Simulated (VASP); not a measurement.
Level of theory: PBEsol GGA, VASP's PBE PAW potentials (set 64) (plane waves; VASP).

The input files of a VASP run:

INCAR:
```
# general
SYSTEM =Hg4S3Se
PREC   =Accurate
ENCUT  =400
LREAL  =F
LASPH  =T
ICHARG =11

# electronic loop
EDIFF  =1E-7
NELM   =100
ALGO   =Normal
LMAXMIX=6

# smearing
ISMEAR =0
SIGMA  =0.05

# functional
GGA    =PS

# output
LWAVE  =F
LCHARG =F
LORBIT =11
```

File KPOINTS:
```
k-points along high-symmetry lines
8
Line-mode
Reciprocal
  0.000000   0.000000   0.000000 ! GAMMA
 -0.500000  -0.500000   0.000000 ! Y

 -0.500000  -0.500000   0.000000 ! Y
 -0.625000  -0.375000   0.000000 ! C_0

 -0.375000   0.375000   0.000000 ! SIGMA_0
  0.000000   0.000000   0.000000 ! GAMMA

  0.000000   0.000000   0.000000 ! GAMMA
  0.500000   0.500000   0.500000 ! Z

  0.500000   0.500000   0.500000 ! Z
  0.125000   0.875000   0.500000 ! A_0

 -0.125000   0.125000   0.500000 ! E_0
  0.000000   0.000000   0.500000 ! T

  0.000000   0.000000   0.500000 ! T
 -0.500000  -0.500000   0.000000 ! Y

  0.000000   0.000000   0.000000 ! GAMMA
 -0.500000   0.000000   0.000000 ! S

 -0.500000   0.000000   0.000000 ! S
  0.000000   0.500000   0.500000 ! R

  0.000000   0.500000   0.500000 ! R
  0.500000   0.500000   0.500000 ! Z

  0.500000   0.500000   0.500000 ! Z
  0.000000   0.000000   0.500000 ! T
```

### POSCAR
```
Hg4S3Se
1
   -0.0046328558     5.9494092348     5.9471923619
    5.9494092348    -0.0046328558     5.9471923619
    2.9723881895     2.9723881895    -0.0000000000
Hg Se S
4 1 3
Direct
  0.9931452292   0.9931452292   0.0137095416
  0.9960796135   0.5100876131   0.9938327734
  0.5100876131   0.9960796135   0.9938327734
  0.5003862616   0.5003862616   0.9992274767
  0.1259737108   0.1259737108   0.2480525783
  0.1265706908   0.6234288178   0.2500004916
  0.6234288178   0.1265706908   0.2500004916
  0.6243280633   0.6243280633   0.2513438734
```

POTCAR, in this order: Hg Se S (PBE.64 set). Program: vasp_std. Read from the step before: CHGCAR.

The run wrote:

File OUTCAR:
```
 ion  position               nearest neighbor table
   1  0.993  0.993  0.014-   6 2.54   7 2.54   5 2.63   5 2.63
   2  0.996  0.510  0.994-   6 2.55   6 2.55   8 2.56   5 2.64
   3  0.510  0.996  0.994-   7 2.55   7 2.55   8 2.56   5 2.64
   4  0.500  0.500  0.999-   8 2.57   8 2.57   6 2.57   7 2.57
   5  0.126  0.126  0.248-   1 2.63   1 2.63   2 2.64   3 2.64
   6  0.127  0.623  0.250-   1 2.54   2 2.55   2 2.55   4 2.57
   7  0.623  0.127  0.250-   1 2.54   3 2.55   3 2.55   4 2.57
   8  0.624  0.624  0.251-   2 2.56   3 2.56   4 2.57   4 2.57
  LATTYP: Found a base centered orthorhombic cell.
 ALAT       =     8.4202870755
 B/A-ratio  =     1.4125866039
 C/A-ratio  =     0.4992218974
 Subroutine PRICEL returns:
 Original cell was already a primitive cell.
 Subroutine GETGRP returns: Found  4 space group operations
The static configuration has the point symmetry C_2v.
The dynamic configuration has the point symmetry C_2v.
 Subroutine INISYM returns: Found  4 space group operations
   k-points           NKPTS =     88   k-points in BZ     NKDIM =     88   number of bands    NBANDS=     43
   number of dos      NEDOS =    301   number of ions     NIONS =      8
   total plane-waves  NPLWV =  87808
   dimension x,y,z NGX =    56 NGY =   56 NGZ =   28
   dimension x,y,z NGXF=   112 NGYF=  112 NGZF=   56
   ions per type =               4   1   3
   PREC   = accura    normal or accurate (medium, high low for compatibility)
   ISTART =      0    job   : 0-new  1-cont  2-samecut
   ICHARG =     11    charge: 1-file 2-atom 10-const
   ISPIN  =      1    spin polarized calculation?
   LNONCOLLINEAR =      F non collinear calculations
   LSORBIT =      F    spin-orbit coupling
   INIWAV =      1    electr: 0-lowe 1-rand  2-diag
   ENCUT  =  400.0 eV  29.40 Ry    5.42 a.u.  13.72 13.72  6.85*2*pi/ulx,y,z
   NELM   =    100;   NELMIN=  2; NELMDL= -5     # of ELM steps
   EDIFF  = 0.1E-06   stopping-criterion for ELM
   LREAL  =      F    real-space projection
   NLSPLINE    = F    spline interpolate recip. space projectors
   LMAXMIX     =    6 max onsite mixed and CHGCAR
   VOSKOWN=      0    Vosko Wilk Nusair interpolation
   EDIFFG = 0.1E-05   stopping-criterion for IOM
   NSW    =      0    number of steps for IOM
   NBLOCK =      1;   KBLOCK =      1    inner block; outer block
   IBRION =     -1    ionic relax: 0-MD 1-quasi-New 2-CG
   NFREE  =      0    steps in history (QN), initial steepest desc. (CG)
   ISIF   =      2    stress and relaxation
   ISYM   =      2    0-nonsym 1-usesym 2-fastsym
   TEIN   =    0.0    initial temperature
   TEBEG  =    0.0;   TEEND  =   0.0 temperature during run
   SMASS  =  -3.00    Nose mass-parameter (am)
   PSTRESS=    0.0 pullay stress
   NELECT =      72.0000    total number of electrons
   EFERMI =   0.00;   METHOD = LEGACY
   ISMEAR =     0;   SIGMA  =   0.05  broadening in eV -4-tet -1-fermi 0-gaus
   IALGO  =     38    algorithm
   LDIAG  =      T    sub-space diagonalisation (order eigenvalues)
   IMIX   =      4    mixing-type and parameters
     AMIX     =   0.40;   BMIX     =  1.00
     AMIX_MAG =   1.60;   BMIX_MAG =  1.00
     AMIN     =   0.10
   GGA     = PS    functional components
   VOSKOWN =     0    Vosko Wilk Nusair interpolation
   LHFCALC =     F    Hartree Fock is set to
   LHFONE  =     F    Hartree Fock one center treatment
   AEXX    =    0.0000 exact exchange contribution
   IVDW    =     0    specifies the selected vdW correction
   LEPSILON=     F    determine dielectric tensor
   LRPA    =     F    only Hartree local field effects (RPA)
  energy-cutoff  :      400.00
  volume of cell :      210.50
      direct lattice vectors                 reciprocal lattice vectors
    -0.004632856  5.949409235  5.947192362    -0.083976565  0.083976565  0.084073285
     5.949409235 -0.004632856  5.947192362     0.083976565 -0.083976565  0.084073285
     2.972388190  2.972388190  0.000000000     0.168214906  0.168214906 -0.168146571
 k-point     1 :   0.0000 0.0000 0.0000  plane waves:    3843
 k-point     2 :  -0.0714-0.0714 0.0000  plane waves:    3829
...
```

### OSZICAR
```
       N       E                     dE             d eps       ncg     rms          rms(c)
DAV:   1     0.464031104267E+03    0.46403E+03   -0.29952E+04  7568   0.124E+03
DAV:   2     0.875934913385E+01   -0.45527E+03   -0.44596E+03  8466   0.330E+02
DAV:   3    -0.193911944055E+02   -0.28151E+02   -0.27923E+02  8953   0.783E+01
DAV:   4    -0.198199922065E+02   -0.42880E+00   -0.42752E+00  8502   0.939E+00
DAV:   5    -0.198276324304E+02   -0.76402E-02   -0.76365E-02  8846   0.123E+00
DAV:   6    -0.198278281532E+02   -0.19572E-03   -0.19571E-03  8604   0.197E-01
DAV:   7    -0.198278352840E+02   -0.71309E-05   -0.71306E-05  8931   0.338E-02
DAV:   8    -0.198278355858E+02   -0.30175E-06   -0.30180E-06  8324   0.638E-03
DAV:   9    -0.198278356002E+02   -0.14436E-07   -0.14520E-07  6631   0.125E-03
   1 F= -.19827836E+02 E0= -.19825912E+02  d E =-.384806E-02
```

### OUTCAR
```
 val. band max:        1.7627313123   @ k =   0.0000   0.0000   0.0000

 cond. band min:       1.8229225428   @ k =  -0.0714   0.0000   0.0000



 k-point     1 :       0.0000    0.0000    0.0000
  band No.  band energies     occupation
      1     -11.4824      2.00000
      2     -10.9823      2.00000
      3     -10.9479      2.00000
      4     -10.7893      2.00000
      5      -5.3082      2.00000
      6      -5.3063      2.00000
      7      -5.3033      2.00000
      8      -5.1837      2.00000
      9      -5.1393      2.00000
     10      -5.1008      2.00000
     11      -5.0785      2.00000
     12      -5.0713      2.00000
     13      -4.7230      2.00000
     14      -4.7172      2.00000
     15      -4.4630      2.00000
     16      -4.4619      2.00000
     17      -4.4052      2.00000
     18      -4.4005      2.00000
     19      -4.3983      2.00000
     20      -4.3977      2.00000
     21      -4.3179      2.00000
     22      -4.1315      2.00000
     23      -4.0721      2.00000
     24      -4.0608      2.00000
     25      -3.7946      2.00000
     26      -3.6758      2.00000
     27      -3.1581      2.00000
     28      -0.5752      2.00000
     29      -0.5721      2.00000
     30       0.6562      2.00000
     31       0.7411      2.00000
     32       0.7640      2.00000
     33       0.8662      2.00000
     34       1.0099      2.00000
     35       1.7107      1.86678
     36       1.7270      1.70190
     37       1.7627      1.02360
     38       3.0703      0.00000
     39       3.1539      0.00000
     40       4.7247      0.00000
     41       4.9260      0.00000
     42       7.5491      0.00000
     43       7.5543      0.00000

 k-point     2 :      -0.0714   -0.0714    0.0000
  band No.  band energies     occupation
      1     -11.4743      2.00000
      2     -10.9827      2.00000
      3     -10.9481      2.00000
      4     -10.7982      2.00000
      5      -5.3072      2.00000
      6      -5.3027      2.00000
...
```

The printed valence and conduction band edges do not bound a real gap: 72 electrons fill 36 bands, but smearing half fills band 37 at Γ, which is then counted as the valence band maximum. The run counts as metallic.

The density is held fixed in this step, so its total energy and stress have no physical meaning. Unless said otherwise, spin-orbit coupling is left out, though it shifts the bands of the heavy elements here.

The structure was generated: Hg4S3Se was put into an ordered model structure (Amm2), which need not be its known phase. It was relaxed first.
